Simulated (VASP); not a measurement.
Input of a VASP 6.6.1 run:

File INCAR:

```
SYSTEM = Cu5C2
PREC = Accurate ; ENCUT = 450
EDIFF = 1E-6 ; ISMEAR = 0
SIGMA = 0.1 ; LREAL = .FALSE.
LASPH = .TRUE. ; NELM = 60
ALGO = Normal ; ISIF = 2
LWAVE = .FALSE. ; LCHARG = .FALSE.
GGA = CA ; IBRION = 2
NSW = 60 ; EDIFFG = -0.02
```

Contents of KPOINTS:

```
regular mesh
0
G
  14 14 1
  0 0 0
```

POSCAR

```
Cu5C2
1.0
    2.4600000000      0.0000000000      0.0000000000
    1.2300000000      2.1304224933      0.0000000000
    0.0000000000      0.0000000000     30.0000000000
Cu C
5 2
Direct
    0.6666666667      0.6666666667      0.1333333333
    0.3333333333      0.3333333333      0.2029040408
    0.0000000000      0.0000000000      0.2724747482
    0.6666666667      0.6666666667      0.3420454556
    0.3333333333      0.3333333333      0.4116161631
    0.3333333333      0.3333333333      0.5182828297
    0.0000000000      0.0000000000      0.5182828297
```

Potentials or basis: VASP PAW LDA potentials, release 64 (Cu, C).

Command:

```sh
$ cat potpaw_LDA.64/Cu/POTCAR potpaw_LDA.64/C/POTCAR > POTCAR
$ mpirun -np 1 vasp_std > vasp.out
```

What does it give for the energy gained by relaxing?

3.3 meV/atom.

Estimate the band gap on the k mesh.

none (metal or under the smearing width).

Step by step:
```tsv
step	energy change (eV)	largest force (eV/Å)	pressure (GPa)
1	0.0000	0.2447	-1.75
2	-0.0049	0.1918	-1.64
3	-0.0117	0.1761	-1.26
4	-0.0120	0.2108	-1.20
5	-0.0157	0.1849	-1.09
6	-0.0181	0.1842	-0.95
7	-0.0218	0.0748	-0.81
8	-0.0227	0.0769	-0.75
9	-0.0227	0.0841	-0.74
10	-0.0230	0.0336	-0.71
11	-0.0230	0.0335	-0.68
12	-0.0231	0.0233	-0.69
13	-0.0232	0.0315	-0.67
14	-0.0232	0.0175	-0.66
```

Caveat: the cutoff is under 1.25 times the usual one of these potentials, so pressure, stress and relaxed cells hold a basis-set (Pulay) error.

The LDA relaxation behind this (7 atoms in its input) took 19 min of wall time on one MPI rank of Intel Xeon Platinum 8259CL (Skylake/Cascade Lake). The host was shared with other jobs, which can slow a run.
